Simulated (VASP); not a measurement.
# CsBPbCl3 (a cell with a defect) in VASP: single point with PBE

Aim: the single point of CsBPbCl3 (a cell with a defect) with PBE.

Program: VASP 6.6.1. These are calculated values, not measurements. Logs are shortened: lines on timing, memory, paths and dates and some standing lists are left out, and cuts for length are marked.

### Step 1. Starting point

The cell holds a defect, 6 atoms: a = 5.738 Å, b = 5.745 Å, c = 5.750 Å, α = 89.95°, β = 89.91°, γ = 90.03°.

The cell was built by a generator and needn't be a form met in nature.

### Step 2. Single point, PBE, collinear spin, twin_end start

Contents of INCAR:

```
ALGO     = Fast           # electronic algorithm
EDIFF    = 1E-6           # SCF threshold, eV
ENCUT    = 520            # plane-wave cutoff, eV
GGA      = PE             # functional
ISIF     = 2              # what is computed and relaxed
ISMEAR   = -1             # smearing method
ISPIN    = 2              # spin polarisation
LASPH    = True           # aspherical terms in the spheres
LCHARG   = False          # write CHGCAR
LORBIT   = 11             # projections on sites
LREAL    = False          # projectors in reciprocal space
LWAVE    = False          # write WAVECAR
MAGMOM   = 0.03 0.01 0.02 0.03 0.04 0.21 # initial moments
NBANDS   = 36             # bands
NELECT   = 49.0         
NELM     = 150            # most SCF steps
PREC     = Accurate       # precision mode
SIGMA    = 0.081          # smearing width, eV
```

Contents of KPOINTS:

```
Automatic mesh
0
Gamma
  3 3 3
  0 0.5 0
```

Contents of POSCAR:

```
CsBPbCl3
1.0
    5.7383790000     -0.0013820000      0.0046820000
   -0.0013820000      5.7454150000      0.0025850000
    0.0046820000      0.0025850000      5.7497480000
Cs Pb Cl B
1 1 3 1
Direct
    0.9864910000      0.9908380000      0.9958350000
    0.5166830000      0.4966220000      0.5072460000
    0.4968080000      0.4969800000      0.0081970000
    0.9941490000      0.5044220000      0.4976530000
    0.5010930000      0.0035500000      0.5039890000
    0.7633150000      0.1993400000      0.4943970000
```

Potentials or basis: VASP PAW PBE potentials, release 64 (Cs_sv, Pb_d, Cl, B).

Run with:

```
> cat potpaw_PBE.64/Cs_sv/POTCAR potpaw_PBE.64/Pb_d/POTCAR potpaw_PBE.64/Cl/POTCAR potpaw_PBE.64/B/POTCAR > POTCAR
> mpirun -np 1 vasp_std > vasp.out
```

OUTCAR:

```text
EDIFF = 1E-6
   ENCUT = 520
   GGA = PE
   ISIF = 2
   ISMEAR = -1
   ISPIN = 2
   LASPH = True
   LORBIT = 11
   LREAL = False
   NELECT = 49.0
   NELM = 150
   PREC = Accurate

 ion  position               nearest neighbor table
   1  0.986  0.991  0.996-
   2  0.517  0.497  0.507-   6 2.22   4 2.74   5 2.83   3 2.87   3 2.88   5 2.91   4 3.00
   3  0.497  0.497  0.008-   2 2.87   2 2.88
   4  0.994  0.504  0.498-   6 2.20   2 2.74   2 3.00
   5  0.501  0.004  0.504-   6 1.88   2 2.83   2 2.91
   6  0.763  0.199  0.494-   5 1.88   4 2.20   2 2.22

  LATTYP: Found a triclinic cell.
 ALAT       =     5.7383810765
 B/A-ratio  =     1.4147402964
 C/A-ratio  =     1.7346023342
 COS(alpha) =     0.0000335069
 COS(beta)  =     0.5777202667
 COS(gamma) =     0.7065030988

  Lattice vectors:

 A1 = (   5.7383790000,  -0.0013820000,   0.0046820000)
 A2 = (   5.7369970000,   5.7440330000,   0.0072670000)
 A3 = (   5.7444430000,  -5.7442120000,   5.7518450000)

Analysis of symmetry for initial positions (statically):
=====================================================================
 Subroutine PRICEL returns:
 Original cell was already a primitive cell.

 Routine SETGRP: Setting up the symmetry group for a
 triclinic supercell.

 Subroutine GETGRP returns: Found  1 space group operations
 (whereof  1 operations were pure point group operations)
 out of a pool of  2 trial point group operations.

The static configuration has the point symmetry C_1 .

Analysis of symmetry for dynamics (positions and initial velocities):
=====================================================================
 Subroutine PRICEL returns:
 Original cell was already a primitive cell.

 Routine SETGRP: Setting up the symmetry group for a
 triclinic supercell.

 Subroutine GETGRP returns: Found  1 space group operations
 (whereof  1 operations were pure point group operations)
 out of a pool of  2 trial point group operations.

The dynamic configuration has the point symmetry C_1 .

Analysis of structural, dynamic, and magnetic symmetry:
=====================================================================
 Subroutine PRICEL returns:
 Original cell was already a primitive cell.

 Routine SETGRP: Setting up the symmetry group for a
 triclinic supercell.

 Subroutine GETGRP returns: Found  1 space group operations
 (whereof  1 operations were pure point group operations)
 out of a pool of  2 trial point group operations.

The overall configuration has the point symmetry C_1 .

[... 130 lines left out ...]
 maximum number of plane-waves:      5123
 NGX is ok and might be reduce to    48
   NGX = 21   NGY = 21   NGZ = 21

 number of electron      48.9999996 magnetization       0.7390937

 Free energy of the ion-electron system (eV)
  ---------------------------------------------------
  ext. energy  EPLUGINS =         0.00000000
  ---------------------------------------------------
  free energy    TOTEN  =       -10.11865183 eV

  energy without entropy =      -10.05083382  energy(sigma->0) =      -10.08474283

 E-fermi :   4.3576     XC(G=0):  -8.2275

 val. band max:        4.3405622638   @ k =  -0.0000   0.1667   0.0000
 cond. band min:       4.3791809623   @ k =   0.3333   0.1667   0.3333
 fundamental gap:      0.0386186985
 Fermi energy:         4.3575953104

 spin component 1

 k-point     1 :      -0.0000    0.1667    0.0000
  band No.  band energies     occupation
      1     -20.1984      1.00000
      2     -14.4206      1.00000
      3     -14.0792      1.00000
      4     -13.7660      1.00000
      5     -13.7565      1.00000
      6     -13.6306      1.00000
[... 535 lines left out ...]
     35       8.9680      0.00000
     36       9.1138      0.00000
 Fermi energy:         4.3575953104

 spin component 2

 k-point     1 :      -0.0000    0.1667    0.0000
  band No.  band energies     occupation
      1     -20.1822      1.00000
      2     -14.3723      1.00000
      3     -14.0707      1.00000
      4     -13.7614      1.00000
      5     -13.7379      1.00000
      6     -13.6112      1.00000
[... 535 lines left out ...]
     35       9.0791      0.00000
     36       9.1873      0.00000

------------------------ aborting loop because EDIFF is reached ----------------------------------------

  FORCE on cell =-STRESS in cart. coord.  units (eV):
  Direction    XX          YY          ZZ          XY          YZ          ZX
  --------------------------------------------------------------------------------------
  -------------------------------------------------------------------------------------
  Total       24.6253431     25.9874357     16.0716761      6.0501314     -0.1355078     -0.0861904
  in kB      208.1295910    219.6417869    135.8353204     51.1347745     -1.1452913     -0.7284682
  external PRESSURE =     187.8688994 kB  Pullay stress =       0.0000000 kB

 VOLUME and BASIS-vectors are now :
 -----------------------------------------------------------------------------
  energy-cutoff  :      520.00
  volume of cell :      189.57
      direct lattice vectors                 reciprocal lattice vectors
     5.738379000 -0.001382000  0.004682000     0.174265367  0.000041982 -0.000141923
    -0.001382000  5.745415000  0.002585000     0.000041982  0.174051876 -0.000078285
     0.004682000  0.002585000  5.749748000    -0.000141923 -0.000078285  0.173920817

 POSITION                                       TOTAL-FORCE (eV/Angst)
 -----------------------------------------------------------------------------------
      5.66415      5.69399      5.73298         0.047438     -0.042564     -0.020928
      2.96661      2.85390      2.92024        -0.955140      0.792303      0.075736
      2.85022      2.85469      0.05074        -0.291857      0.199737     -0.039973
      5.70644      2.89803      2.86734         2.340413      2.497527     -0.008177
      2.87782      0.02101      2.90017        -2.429395     -2.101445      0.095646
      4.38223      1.14551      2.84675         1.288540     -1.345557     -0.102304
 -----------------------------------------------------------------------------------
    total drift:                               -0.000308      0.000696      0.000481

  FREE ENERGIE OF THE ION-ELECTRON SYSTEM (eV)
  ---------------------------------------------------
  free  energy   TOTEN  =       -10.1186518276 eV

  energy  without entropy=      -10.0508338234  energy(sigma->0) =      -10.08474283

 total charge

# of ion       s       p       d       tot
------------------------------------------
    1        1.836   4.715   0.073   6.624
    2        1.447   0.894   9.854  12.196
    3        1.616   3.562   0.000   5.178
    4        1.632   3.534   0.000   5.166
    5        1.629   3.546   0.000   5.176
    6        0.790   0.966   0.000   1.755
--------------------------------------------------
tot          8.950  17.216   9.928  36.094

 magnetization (x)

# of ion       s       p       d       tot
------------------------------------------
    1        0.001   0.006   0.014   0.021
    2        0.002   0.009   0.007   0.018
    3       -0.001   0.018   0.000   0.017
    4       -0.001   0.030   0.000   0.029
    5        0.001   0.037   0.000   0.037
    6        0.023   0.210   0.000   0.233
--------------------------------------------------
tot          0.025   0.309   0.021   0.355
```

OSZICAR:

```text
N       E                     dE             d eps       ncg     rms          rms(c)
DAV:   1     0.447404989816E+03    0.44740E+03   -0.20938E+04  2016   0.123E+03
DAV:   2     0.441087263428E+02   -0.40330E+03   -0.37213E+03  2312   0.296E+02
DAV:   3    -0.113771865450E+02   -0.55486E+02   -0.54058E+02  2568   0.121E+02
DAV:   4    -0.137582097317E+02   -0.23810E+01   -0.23604E+01  2488   0.293E+01
DAV:   5    -0.138621770178E+02   -0.10397E+00   -0.10386E+00  2804   0.580E+00    0.156E+01
RMM:   6    -0.101933989326E+02    0.36688E+01   -0.69495E+00  2481   0.712E+00    0.122E+01
RMM:   7    -0.101242461432E+02    0.69153E-01   -0.14009E+00  3024   0.576E+00    0.615E+00
RMM:   8    -0.101078852218E+02    0.16361E-01   -0.61303E-01  2904   0.309E+00    0.211E+00
RMM:   9    -0.101124856597E+02   -0.46004E-02   -0.10998E-01  2919   0.181E+00    0.448E-01
RMM:  10    -0.101164784800E+02   -0.39928E-02   -0.31376E-02  3229   0.905E-01    0.271E-01
RMM:  11    -0.101175443476E+02   -0.10659E-02   -0.59026E-03  3020   0.398E-01    0.126E-01
RMM:  12    -0.101184012061E+02   -0.85686E-03   -0.21656E-03  2798   0.242E-01    0.504E-02
RMM:  13    -0.101185777521E+02   -0.17655E-03   -0.68702E-04  3116   0.144E-01    0.276E-02
RMM:  14    -0.101186211648E+02   -0.43413E-04   -0.22403E-04  3227   0.742E-02    0.176E-02
RMM:  15    -0.101186479529E+02   -0.26788E-04   -0.78122E-05  2762   0.409E-02    0.594E-03
RMM:  16    -0.101186509549E+02   -0.30021E-05   -0.27468E-05  2771   0.245E-02    0.352E-03
RMM:  17    -0.101186518276E+02   -0.87270E-06   -0.60274E-06  2227   0.116E-02
   1 F= -.10118652E+02 E0= -.10084743E+02  d E =-.678180E-01  mag=     0.7389
```

Run time: 3.1 min. Hardware: 1 thread of Intel Xeon Platinum 8559C (Emerald Rapids), shared host; peak memory 0.49 GiB.

What came out:

```
Free energy                                           : -10.1187 eV
Largest force                                         : 3.423 eV/Å
Band gap on the k mesh                                : none (metal or under the smearing width)
Net moment                                            : 0.74 μB per cell
Site moments                                          : Cs +0.02; Pb +0.02; Cl +0.02, +0.03, +0.04; B +0.23 μB
Valence electrons inside the program's atomic spheres : Cs 6.62; Pb 12.20; Cl 5.18, 5.17; B 1.75
```

Forces on the atoms (eV/Å):
```
Cs   0.047 -0.043 -0.021
Pb  -0.955  0.792  0.076
Cl  -0.292  0.200 -0.040
Cl   2.340  2.498 -0.008
Cl  -2.429 -2.101  0.096
B    1.289 -1.346 -0.102
```

Caveat: the k mesh is coarse (spacing up to 0.36 Å⁻¹), so the values aren't converged; the cell carries a net charge on a neutralising background, which shifts energy and pressure; the cell is charged against a uniform background, so pressure and absolute levels hang on convention.
